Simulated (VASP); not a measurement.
These are PBE GGA, VASP's PBE PAW potentials (set 64) (plane waves; VASP) values and carry that method's errors.

A VASP calculation is set up with these files.

File KPOINTS:
```
Automatic mesh
0
Gamma
2 2 2
0 0 0
```

File POSCAR:
```
In8As3Sb5
9.1543910
 -0.0004653210   0.7071066860   0.7071066860
  0.7066413650   0.0000000000   0.7066413650
  0.7066413650   0.7066413650   0.0000000000
In Sb As
8 5 3
Cartesian
 -0.0000748933   0.7067162585   0.7067162585
  0.3592667979   1.0540159321   0.6998629013
  0.3592667979   0.6998629013   1.0540159321
  0.7134198287   1.0540159321   1.0540159321
  1.4004170478   1.0606538505   1.0606538505
  1.0592702446   0.7195070473   1.0606538505
  1.0592702446   1.0606538505   0.7195070473
  0.7005644350   0.7127182950   0.7127182950
  0.1767192182   0.1776160827   0.1776160827
  0.5290252823   0.5299221468   0.1776160827
  0.5290252823   0.1776160827   0.5299221468
  0.8826332718   0.5306494582   0.5306494582
  0.1771796609   0.5294617040   0.5294617040
  0.5297927298   0.8834900003   0.5300601873
  0.5297927298   0.5300601873   0.8834900003
  0.8832225427   0.8834900003   0.8834900003
```

INCAR:
```
SYSTEM = In8As3Sb5
PREC = Accurate
ENCUT = 400
EDIFF = 1E-6
NELM = 100
ALGO = Normal
LREAL = Auto
LASPH = .TRUE.
ISMEAR = 0
SIGMA = 0.05
GGA = PE
LMAXMIX = 4
LWAVE = .TRUE.
LCHARG = .FALSE.
```

POTCAR, in this order: In_d Sb As (PBE.64 set). Program: vasp_std.

What VASP printed:

### OSZICAR
```
       N       E                     dE             d eps       ncg     rms          rms(c)
DAV:   1     0.131274396170E+04    0.13127E+04   -0.52591E+04   688   0.145E+03
DAV:   2     0.122645806918E+03   -0.11901E+04   -0.11555E+04   720   0.409E+02
DAV:   3    -0.468075234913E+02   -0.16945E+03   -0.16371E+03   808   0.182E+02
DAV:   4    -0.574059815179E+02   -0.10598E+02   -0.10438E+02   792   0.469E+01
DAV:   5    -0.579552083015E+02   -0.54923E+00   -0.54823E+00   992   0.961E+00    0.119E+01
DAV:   6    -0.566559728755E+02    0.12992E+01   -0.26096E+00   884   0.112E+01    0.652E+00
DAV:   7    -0.565781720451E+02    0.77801E-01   -0.16138E+00   896   0.448E+00    0.177E+00
DAV:   8    -0.565782496897E+02   -0.77645E-04   -0.25445E-01   890   0.327E+00    0.824E-01
DAV:   9    -0.565800468247E+02   -0.17971E-02   -0.35442E-02   824   0.122E+00    0.566E-01
DAV:  10    -0.565841679980E+02   -0.41212E-02   -0.95018E-03   916   0.416E-01    0.286E-01
DAV:  11    -0.565849539355E+02   -0.78594E-03   -0.14422E-03   876   0.246E-01    0.551E-02
DAV:  12    -0.565849682812E+02   -0.14346E-04   -0.20570E-04   968   0.900E-02    0.466E-02
DAV:  13    -0.565849925901E+02   -0.24309E-04   -0.82828E-05   844   0.363E-02    0.131E-02
DAV:  14    -0.565849976103E+02   -0.50202E-05   -0.12896E-05   880   0.218E-02    0.133E-02
DAV:  15    -0.565849981580E+02   -0.54770E-06   -0.14239E-06   476   0.628E-03
   1 F= -.56584998E+02 E0= -.56581311E+02  d E =-.737511E-02
```

**OUTCAR**
```
------------------------ aborting loop because EDIFF is reached ----------------------------------------
  FORCE on cell =-STRESS in cart. coord.  units (eV):
  Direction    XX          YY          ZZ          XY          YZ          ZX
  --------------------------------------------------------------------------------------
  Total        1.2307104      1.2307104      1.2307104     -0.0891830      0.0891830     -0.0891830
  in kB        3.6384982      3.6384982      3.6384982     -0.2636626      0.2636626     -0.2636626
  external PRESSURE =       3.6384982 kB  Pullay stress =       0.0000000 kB
  volume of cell :      541.93
      direct lattice vectors                 reciprocal lattice vectors
    -0.004259731  6.473131083  6.473131083    -0.077216965  0.077216965  0.077216965
     6.468871352  0.000000000  6.468871352     0.077267812 -0.077267812  0.077318660
     6.468871352  6.468871352  0.000000000     0.077267812  0.077318660 -0.077267812
 POSITION                                       TOTAL-FORCE (eV/Angst)
 -----------------------------------------------------------------------------------
     -0.00069      6.46956      6.46956         0.045969     -0.045969     -0.045969
      3.28887      9.64887      6.40682         0.035073     -0.035073     -0.064433
      3.28887      6.40682      9.64887         0.035073     -0.064433     -0.035073
      6.53092      9.64887      9.64887         0.064433     -0.035073     -0.035073
     12.81997      9.70964      9.70964        -0.055994      0.009331      0.009331
      9.69697      6.58665      9.70964        -0.009331      0.055994      0.009331
      9.69697      9.70964      6.58665        -0.009331      0.009331      0.055994
      6.41324      6.52450      6.52450        -0.026337      0.026337      0.026337
      1.61776      1.62597      1.62597        -0.008181      0.033925      0.033925
      4.84290      4.85111      1.62597        -0.033925      0.008181      0.033925
      4.84290      1.62597      4.85111        -0.033925      0.033925      0.008181
      8.07997      4.85777      4.85777        -0.013006      0.013006      0.013006
      1.62197      4.84690      4.84690        -0.001901      0.001901      0.001901
      4.84993      8.08781      4.85238         0.008695     -0.008695      0.006007
      4.84993      4.85238      8.08781         0.008695      0.006007     -0.008695
      8.08536      8.08781      8.08781        -0.006007     -0.008695     -0.008695
 -----------------------------------------------------------------------------------
    total drift:                               -0.012680      0.012680      0.012679
  FREE ENERGIE OF THE ION-ELECTRON SYSTEM (eV)
  ---------------------------------------------------
  free  energy   TOTEN  =       -56.5849981580 eV

  energy  without entropy=      -56.5776230432  energy(sigma->0) =      -56.58131060
```
(Selected blocks of OUTCAR.)
